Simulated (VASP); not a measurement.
# Be2Al2ZnSe4I4 (an interface model) in VASP: further runs

Runs on Be2Al2ZnSe4I4 (an interface model). Level: PBE. Tasks: single point.

All numbers are computed with VASP 6.6.1; they aren't measurements. Logs are shortened: lines on timing, memory, paths and dates and some standing lists are left out, and cuts for length are marked.

### Step 1. The crystal as given

The cell holds a interface, 13 atoms: a = 7.011 Å, b = 5.906 Å, c = 10.659 Å, α = 89.93°, β = 90.76°, γ = 65.94°.

The cell was built by a generator and needn't be a form met in nature.

### Step 2. Single point, PBE

Input file INCAR:

```
  PREC = Accurate
  ENCUT = 520
  EDIFF = 1E-7
  ISMEAR = -1
  SIGMA = 0.05
  LREAL = False
  LASPH = True
  NELM = 100
  ALGO = Fast
  ISIF = 2
  LWAVE = False
  LCHARG = True
  GGA = PE
  LELF = True
  LVHAR = True
  NBANDS = 49
```

Input file KPOINTS:

```
Automatic mesh
0
Gamma
  3 3 2
```

Input file POSCAR:

```
Be2Al2ZnSe4I4
1.0
   -7.0110440000     -0.0298580000      0.0462590000
   -2.4309370000      5.3826490000     -0.0034190000
    0.0699710000      0.0390380000    -10.6590620000
I Be Zn Al Se
4 2 1 2 4
Direct
    0.7396508715      0.0168757361      0.8484894648
    0.1326127806      0.2697507163      0.9408045714
    0.3397612455      0.7531133036      0.6940166143
    0.9782119924      0.3486733008      0.5772698381
    0.0306428686      0.0844309520      0.7960129924
    0.2263771319      0.9416073675      0.5002103960
    0.6165075089      0.1834845345      0.1206730655
    0.1768828298      0.8691836385      0.1872771435
    0.8138907741      0.6101803827      0.3513326563
    0.1406141894      0.6631276150      0.3999760428
    0.4956983293      0.9696147920      0.2944687249
    0.8938896262      0.3132665234      0.1935042110
    0.3194525959      0.5845049093      0.0510899679
```

Potentials or basis: VASP PAW PBE potentials, release 64 (I, Be, Zn, Al, Se).

Run with:

```console
$ cat potpaw_PBE.64/I/POTCAR potpaw_PBE.64/Be/POTCAR potpaw_PBE.64/Zn/POTCAR potpaw_PBE.64/Al/POTCAR potpaw_PBE.64/Se/POTCAR > POTCAR
$ mpirun -np 1 vasp_std > vasp.out
```

OUTCAR:

```text
PREC = Accurate
   ENCUT = 520
   EDIFF = 1E-7
   ISMEAR = -1
   LREAL = False
   LASPH = True
   NELM = 100
   ISIF = 2
   GGA = PE

 ion  position               nearest neighbor table
   1  0.740  0.017  0.848-   5 2.31   7 3.08
   2  0.133  0.270  0.941-   5 2.17  13 2.92  12 3.15   8 3.46
   3  0.340  0.753  0.694-   6 2.32   5 2.51
   4  0.978  0.349  0.577-   6 2.47   5 2.74   9 2.82  10 3.18
   5  0.031  0.084  0.796-   2 2.17   1 2.31   3 2.51   4 2.74
   6  0.226  0.942  0.500-  10 2.24   3 2.32   4 2.47
   7  0.617  0.183  0.121-  12 2.48  13 2.54  11 2.58   1 3.08
   8  0.177  0.869  0.187-  13 2.15  12 2.57  10 2.64  11 2.77   2 3.46
   9  0.814  0.610  0.351-  12 2.33  11 2.44  10 2.48   4 2.82
  10  0.141  0.663  0.400-   6 2.24   9 2.48   8 2.64   4 3.18
  11  0.496  0.970  0.294-   9 2.44   7 2.58   8 2.77
  12  0.894  0.313  0.194-   9 2.33   7 2.48   8 2.57   2 3.15
  13  0.319  0.585  0.051-   8 2.15   7 2.54   2 2.92

  LATTYP: Found a triclinic cell.
 ALAT       =    11.0071405935
 B/A-ratio  =     0.5365726347
 C/A-ratio  =     0.9684043783
 COS(alpha) =     0.0012147625
 COS(beta)  =     0.0096972107
 COS(gamma) =     0.8134523795

  Lattice vectors:

 A1 = (  -2.1491700000, -10.7951560000,   0.0530970000)
 A2 = (   2.4309370000,  -5.3826490000,   0.0034190000)
 A3 = (  -0.0699710000,  -0.0390380000,  10.6590620000)

Analysis of symmetry for initial positions (statically):
=====================================================================
 Subroutine PRICEL returns:
 Original cell was already a primitive cell.

 Routine SETGRP: Setting up the symmetry group for a
 triclinic supercell.

 Subroutine GETGRP returns: Found  1 space group operations
 (whereof  1 operations were pure point group operations)
 out of a pool of  2 trial point group operations.

The static configuration has the point symmetry C_1 .

Analysis of symmetry for dynamics (positions and initial velocities):
=====================================================================
 Subroutine PRICEL returns:
 Original cell was already a primitive cell.

 Routine SETGRP: Setting up the symmetry group for a
 triclinic supercell.

 Subroutine GETGRP returns: Found  1 space group operations
 (whereof  1 operations were pure point group operations)
 out of a pool of  2 trial point group operations.

The dynamic configuration has the point symmetry C_1 .

 Subroutine INISYM returns: Found  1 space group operations
 (whereof  1 operations are pure point group operations),
 and found     1 'primitive' translations

----------------------------------------------------------------------------------------

                                     Primitive cell

  volume of cell :     403.0025

  direct lattice vectors                    reciprocal lattice vectors
    -7.011044000 -0.029858000  0.046259000    -0.142366009 -0.064296743 -0.001170038
    -2.430937000  5.382649000 -0.003419000    -0.000785237  0.185427926  0.000673961
     0.069971000  0.039038000-10.659062000    -0.000617599 -0.000338518 -0.093822180

  length of vectors
     7.011260184  5.906130429 10.659363144     0.156216262  0.185430814  0.093824823

  position of ions in fractional coordinates (direct lattice)
     0.739650871  0.016875736  0.848489465
     0.132612781  0.269750716  0.940804571
     0.339761246  0.753113304  0.694016614
     0.978211992  0.348673301  0.577269838
     0.030642869  0.084430952  0.796012992
     0.226377132  0.941607367  0.500210396
     0.616507509  0.183484535  0.120673066
     0.176882830  0.869183638  0.187277143
     0.813890774  0.610180383  0.351332656
     0.140614189  0.663127615  0.399976043
     0.495698329  0.969614792  0.294468725
     0.893889626  0.313266523  0.193504211
     0.319452596  0.584504909  0.051089968

  ion indices of the primitive-cell ions
   primitive index   ion index
                 1           1
                 2           2
                 3           3
                 4           4
                 5           5
                 6           6
                 7           7
                 8           8
                 9           9
                10          10
                11          11
                12          12
                13          13

----------------------------------------------------------------------------------------

 KPOINTS: Automatic mesh

Automatic generation of k-mesh.
 Grid dimensions read from file:
 generate k-points for:    3    3    2

 Generating k-lattice:

  Cartesian coordinates                     Fractional coordinates (reciprocal lattice)
    -0.047455336 -0.021432248 -0.000390013     0.333333333 -0.000000000  0.000000000
    -0.000261746  0.061809309  0.000224654     0.000000000  0.333333333  0.000000000
    -0.000308799 -0.000169259 -0.046911090     0.000000000  0.000000000  0.500000000

  Length of vectors
     0.052072087  0.061810271  0.046912411

  Shift w.r.t. Gamma in fractional coordinates (k-lattice)
     0.000000000  0.000000000  0.000000000

 Subroutine IBZKPT returns following result:
 ===========================================

 Found     10 irreducible k-points:

 Following reciprocal coordinates:
            Coordinates               Weight
  0.000000  0.000000  0.000000      1.000000
  0.333333  0.000000  0.000000      2.000000
 -0.000000  0.333333  0.000000      2.000000
  0.333333  0.333333 -0.000000      2.000000
 -0.333333  0.333333  0.000000      2.000000
  0.000000  0.000000  0.500000      1.000000
  0.333333  0.000000  0.500000      2.000000
  0.000000  0.333333  0.500000      2.000000
  0.333333  0.333333  0.500000      2.000000
 -0.333333  0.333333  0.500000      2.000000
   k-points           NKPTS =     10   k-points in BZ     NKDIM =     10   number of bands    NBANDS=     49
   number of dos      NEDOS =    301   number of ions     NIONS =     13
   total plane-waves  NPLWV = 207360
   dimension x,y,z NGX =    54 NGY =   48 NGZ =   80
   dimension x,y,z NGXF=   108 NGYF=   96 NGZF=  160
   ions per type =               4   2   1   2   4
   NGX,Y,Z   is equivalent  to a cutoff of  12.80, 13.51, 12.48 a.u.
   NGXF,Y,Z  is equivalent  to a cutoff of  25.61, 27.02, 24.95 a.u.
 SYSTEM =  unknown system
   PREC   = accura    normal or accurate (medium, high low for compatibility)
   ISTART =      0    job   : 0-new  1-cont  2-samecut
   ICHARG =      2    charge: 1-file 2-atom 10-const
   ISPIN  =      1    spin polarized calculation?
   LNONCOLLINEAR =      F non collinear calculations
   LSORBIT =      F    spin-orbit coupling
   LASPH  =      T    aspherical Exc in radial PAW
   ENCUT  =  520.0 eV  38.22 Ry    6.18 a.u.  13.04 10.98 19.82*2*pi/ulx,y,z
   NELM   =    100;   NELMIN=  2; NELMDL= -5     # of ELM steps
   EDIFF  = 0.1E-06   stopping-criterion for ELM
   LREAL  =      F    real-space projection
   EDIFFG = 0.1E-05   stopping-criterion for IOM
   NSW    =      0    number of steps for IOM
   IBRION =     -1    ionic relax: 0-MD 1-quasi-New 2-CG
   NFREE  =      0    steps in history (QN), initial steepest desc. (CG)
   ISIF   =      2    stress and relaxation
   ISYM   =      2    0-nonsym 1-usesym 2-fastsym
   POTIM  = 0.5000    time-step for ionic-motion
   TEBEG  =    0.0;   TEEND  =   0.0 temperature during run
   PSTRESS=    0.0 pullay stress
   NELECT =      74.0000    total number of electrons
   NUPDOWN=      -1.0000    fix difference up-down
   EMIN   =  10.00;   EMAX   =-10.00  energy-range for DOS
   EFERMI =   0.00;   METHOD = LEGACY
   ISMEAR =    -1;   SIGMA  =   0.05  broadening in eV -4-tet -1-fermi 0-gaus
   EFERMI_NEDOS =   21; number of points for ismear=-14 and -15
   IALGO  =     68    algorithm
   IMIX   =      4    mixing-type and parameters
     AMIX     =   0.40;   BMIX     =  1.00
     AMIX_MAG =   1.60;   BMIX_MAG =  1.00
  volume/ion in A,a.u.               =      31.00       209.20
  Fermi-wavevector in a.u.,A,eV,Ry     =   0.930500  1.758389 11.780324  0.865829
  Thomas-Fermi vector in A             =   2.056894
   LORBIT       =      0    0 simple, 1 ext, 2 COOP (PROOUT), +10 PAW based schemes
   GGA     = PE    functional components
   LHFCALC =     F    Hartree Fock is set to
   AEXX    =    0.0000 exact exchange contribution
   IVDW    =     0    specifies the selected vdW correction
   LEPSILON=     F    determine dielectric tensor
   LRPA    =     F    only Hartree local field effects (RPA)
 non-spin polarized calculation
 RMM-DIIS sequential band-by-band and
  energy-cutoff  :      520.00
  volume of cell :      403.00
 maximum number of plane-waves:     10878
 NGX is ok and might be reduce to    54
   NGX = 27   NGY = 21   NGZ = 39

 number of electron      73.9999991 magnetization

 Free energy of the ion-electron system (eV)
  ---------------------------------------------------
  ext. energy  EPLUGINS =         0.00000000
  ---------------------------------------------------
  free energy    TOTEN  =       -40.18987186 eV

  energy without entropy =      -40.18773537  energy(sigma->0) =      -40.18880361

 E-fermi :   2.7616     XC(G=0):  -7.9602

 val. band max:        2.5367063338   @ k =   0.0000   0.0000   0.0000
 cond. band min:       2.9273106046   @ k =   0.0000   0.0000   0.0000
 fundamental gap:      0.3906042708
 Fermi energy:         2.7616359412

 k-point     1 :       0.0000    0.0000    0.0000
  band No.  band energies     occupation
      1     -11.4395      2.00000
      2     -10.9366      2.00000
      3     -10.4737      2.00000
      4     -10.3442      2.00000
      5     -10.1332      2.00000
      6     -10.0407      2.00000
[... 41 lines left out ...]
     48       7.1329      0.00000
     49       7.3172      0.00000
[... 466 lines left out ...]
     48       7.0423      0.00000
     49       7.3420      0.00000

------------------------ aborting loop because EDIFF is reached ----------------------------------------

  FORCE on cell =-STRESS in cart. coord.  units (eV):
  Direction    XX          YY          ZZ          XY          YZ          ZX
  --------------------------------------------------------------------------------------
  -------------------------------------------------------------------------------------
  Total        3.6708158      2.3358399      5.9571062     -4.9479163     -4.8569227      2.4916739
  in kB       14.5937009      9.2863689     23.6830807    -19.6709440    -19.3091894      9.9059027
  external PRESSURE =      15.8543835 kB  Pullay stress =       0.0000000 kB

 VOLUME and BASIS-vectors are now :
 -----------------------------------------------------------------------------
  energy-cutoff  :      520.00
  volume of cell :      403.00
      direct lattice vectors                 reciprocal lattice vectors
    -7.011044000 -0.029858000  0.046259000    -0.142366009 -0.064296743 -0.001170038
    -2.430937000  5.382649000 -0.003419000    -0.000785237  0.185427926  0.000673961
     0.069971000  0.039038000-10.659062000    -0.000617599 -0.000338518 -0.093822180

 POSITION                                       TOTAL-FORCE (eV/Angst)
 -----------------------------------------------------------------------------------
     -5.16738      0.10188     -9.00994         0.480845     -0.100275     -0.335923
     -1.51967      1.48474    -10.02288        -0.108496     -0.386685      0.785816
     -4.16429      4.07069     -7.38442        -0.244649     -0.258705     -0.236099
     -7.66550      1.87011     -6.10910         0.572138     -0.449200     -0.234145
     -0.36439      0.48462     -8.48362         0.376661     -0.704639      0.572014
     -3.84113      5.08111     -5.32452         0.777781     -0.029058      0.178906
     -4.75996      0.97394     -1.25837         0.337871      0.787430     -0.010450
     -3.33996      4.68054     -1.99099        -0.444957      1.314927     -2.662832
     -7.16495      3.27380     -3.70931        -0.211207      0.457805     -0.293160
     -2.56989      3.58080     -4.25913        -0.525777      1.157772      1.521883
     -5.81183      5.21579     -3.11914         0.089888     -0.236126     -0.497243
     -7.01509      1.66707     -2.02229         0.129998     -0.820083      0.041222
     -3.65702      3.13864     -0.53179        -1.230097     -0.733163      1.170010
 -----------------------------------------------------------------------------------
    total drift:                                0.000056     -0.000505      0.001568

  FREE ENERGIE OF THE ION-ELECTRON SYSTEM (eV)
  ---------------------------------------------------
  free  energy   TOTEN  =       -40.1898718594 eV

  energy  without entropy=      -40.1877353669  energy(sigma->0) =      -40.18880361
```

Wall time 3 min (1 thread of Intel Xeon 6975P-C (Granite Rapids), shared host); peak memory 0.58 GiB.

Results:

```yaml
Free_energy: -40.1899 eV
Pressure: 1.6 GPa
Largest_force: 3.003 eV/Å
Band_gap_on_the_k_mesh: 0.39 eV, direct
```

Forces in eV/Å, atoms in the order of the input:
```
I    0.481 -0.100 -0.336
I   -0.108 -0.387  0.786
I   -0.245 -0.259 -0.236
I    0.572 -0.449 -0.234
Be   0.377 -0.705  0.572
Be   0.778 -0.029  0.179
Zn   0.338  0.787 -0.010
Al  -0.445  1.315 -2.663
Al  -0.211  0.458 -0.293
Se  -0.526  1.158  1.522
Se   0.090 -0.236 -0.497
Se   0.130 -0.820  0.041
Se  -1.230 -0.733  1.170
```

Levels at points of the mesh, in eV from the valence-band top:
| k point | band 34 | band 35 | band 36 | band 37 | band 38 | band 39 | band 40 | band 41 |
| --- | --- | --- | --- | --- | --- | --- | --- | --- |
| (0.00, 0.00, 0.00) | -1.46 | -0.96 | -0.57 | 0.00 | 0.39 | 1.65 | 2.25 | 2.82 |
| (0.00, 0.00, 0.50) | -1.47 | -1.13 | -0.70 | -0.02 | 0.85 | 1.76 | 2.20 | 2.64 |

Caveat: spin-orbit coupling is left out, which moves the levels of the heavy elements.

### Step 3. Single point, PBE

Input file INCAR:

```
SYSTEM = Be2Al2ZnSe4I4
ALGO = Fast
EDIFF = 1E-6
ENCUT = 520
GGA = PE
ISIF = 2
ISMEAR = -1
LASPH = .TRUE.
LCHARG = .FALSE.
LREAL = .FALSE.
LWAVE = .FALSE.
NBANDS = 49
NELM = 100
PREC = Accurate
SIGMA = 0.05
```

Input file KPOINTS:

```
k-points
0
G
  3 3 2
  0 0 0
```

Input file POSCAR:

```
Be2Al2ZnSe4I4
1.0
   -7.0110440000     -0.0298580000      0.0462590000
   -2.4309370000      5.3826490000     -0.0034190000
    0.0699710000      0.0390380000    -10.6590620000
I Be Zn Al Se
4 2 1 2 4
Direct
    0.7404660360      0.0084254567      0.8523633141
    0.1365276497      0.2560511693      0.9319092237
    0.3440783832      0.7580798359      0.6922440124
    0.9858571178      0.3291990225      0.5762060708
    0.0516436653      0.0166320477      0.8010528618
    0.1012597286      0.9308058120      0.5282145604
    0.6029342941      0.2082093058      0.1212869641
    0.1351314639      0.8839421881      0.2124653040
    0.8228880386      0.6222034191      0.3428500242
    0.1474695204      0.6796648792      0.3785968238
    0.5092800498      0.9787041540      0.3076271248
    0.8867426130      0.3072274324      0.1959098667
    0.3302134222      0.5994505123      0.0558125866
```

Potentials or basis: VASP PAW PBE potentials, release 64 (I, Be, Zn, Al, Se).

Run with:

```console
$ cat potpaw_PBE.64/I/POTCAR potpaw_PBE.64/Be/POTCAR potpaw_PBE.64/Zn/POTCAR potpaw_PBE.64/Al/POTCAR potpaw_PBE.64/Se/POTCAR > POTCAR
$ mpirun -np 1 vasp_std > vasp.out
```

Run time: 2.5 min. Hardware: 1 thread of Intel Xeon 6975P-C (Granite Rapids), shared host; peak memory 0.6 GiB.

The run converged. Its results:

```
Free energy            : -40.3581 eV
Pressure               : 3.1 GPa
Largest force          : 4.389 eV/Å
Band gap on the k mesh : 0.72 eV, direct
```

Forces in eV/Å, atoms in the order of the input:
```
I    0.643 -0.176 -0.170
I   -0.258 -0.034  0.610
I    0.001 -1.009  0.295
I    0.679  1.252  0.229
Be   0.030  0.167 -0.620
Be  -0.442 -0.592 -0.113
Zn   0.863  0.169 -0.366
Al  -2.394  1.351  3.421
Al   0.500  0.243 -0.361
Se   1.029 -1.989 -2.975
Se  -0.332 -0.161  0.207
Se  -0.347 -0.253  0.127
Se   0.029  1.030 -0.283
```

Stress tensor (GPa, compression positive):
```
 2.30 -1.91 -0.01
-1.91  2.56  0.85
-0.01  0.85  4.39
```

Levels at points of the mesh, in eV from the valence-band top:
```
           k point  band 33  band 34  band 35  band 36  band 37  band 38  band 39  band 40  band 41  band 42
(0.00, 0.00, 0.00)    -1.47    -1.36    -1.06    -0.56     0.00     0.72     1.61     1.80     2.75     2.94
(0.00, 0.00, 0.50)    -1.47    -1.44    -1.33    -0.63    -0.01     0.96     1.55     2.01     2.79     3.01
```

Caveat: spin-orbit coupling is left out, which moves the levels of the heavy elements. PBE gaps usually lie below the measured ones, often by a third to a half.

### Step 4. Single point, PBE

Input file INCAR:

```
  ALGO = Fast
  EDIFF = 1E-6
  ENCUT = 520
  GGA = PE
  ISIF = 2
  ISMEAR = -1
  LASPH = True
  LCHARG = False
  LREAL = False
  LWAVE = False
  NBANDS = 49
  NELM = 100
  PREC = Accurate
  SIGMA = 0.05
```

Input file KPOINTS:

```
k-points
0
Gamma
  3 3 2
```

Input file POSCAR:

```
Be2Al2ZnSe4I4
1.0
   -7.0110440000     -0.0298580000      0.0462590000
   -2.4309370000      5.3826490000     -0.0034190000
    0.0699710000      0.0390380000    -10.6590620000
I Be Zn Al Se
4 2 1 2 4
Direct
    0.7330401041      0.9956100519      0.8555935514
    0.1456384233      0.2485539515      0.9227878853
    0.3524073145      0.7535184794      0.6936750842
    0.9818264787      0.3246531638      0.5742954982
    0.0748538779      0.9504243956      0.8374420905
    0.0767636734      0.8852165479      0.5518736504
    0.5746885431      0.2358979418      0.1221176856
    0.1741681782      0.9310885699      0.1876979845
    0.8228115098      0.6302656510      0.3366650423
    0.1471655218      0.6777235924      0.3787041104
    0.5237705251      0.9830322161      0.3183402173
    0.8844434744      0.3012169441      0.1963889140
    0.3314691340      0.6261403587      0.0550292002
```

Run with:

```console
$ cat potpaw_PBE.64/I/POTCAR potpaw_PBE.64/Be/POTCAR potpaw_PBE.64/Zn/POTCAR potpaw_PBE.64/Al/POTCAR potpaw_PBE.64/Se/POTCAR > POTCAR
$ mpirun -np 1 vasp_std > vasp.out
```

It took 2.8 min on 1 thread of Intel Xeon 6975P-C (Granite Rapids), shared host; peak memory 0.61 GiB.

Results (log left out):

- Free energy: -41.1176 eV
- Pressure: 1.8 GPa
- Largest force: 2.257 eV/Å
- Band gap on the k mesh: 1.32 eV, indirect (least direct gap 1.47 eV)

Forces on the atoms (eV/Å):
```
I    0.032 -0.155 -0.252
I   -0.429  0.527 -0.203
I    0.243 -1.027 -0.081
I    0.893  0.229  0.524
Be   0.091 -0.390 -0.161
Be  -0.618  0.543  0.626
Zn   0.093 -0.546 -0.656
Al  -1.029 -0.172 -2.001
Al  -0.757 -0.769 -0.515
Se   0.319  0.353  0.231
Se   0.796  0.857  0.769
Se   0.410  0.714  0.219
Se  -0.043 -0.163  1.500
```

Stress tensor (GPa, compression positive):
```
 1.36 -0.27  0.17
-0.27  2.66 -1.43
 0.17 -1.43  1.34
```

Levels at points of the mesh, in eV from the valence-band top:
```tsv
k point	band 35	band 36	band 37	band 38	band 39	band 40
(0.00, 0.00, 0.00)	-0.69	-0.31	-0.14	1.32	2.16	2.73
(0.00, 0.00, 0.50)	-0.90	-0.29	-0.26	1.74	1.91	2.92
```

Caveat: spin-orbit coupling is left out, which moves the levels of the heavy elements. Expect the measured gap to be larger: semilocal functionals such as PBE lack the derivative discontinuity.
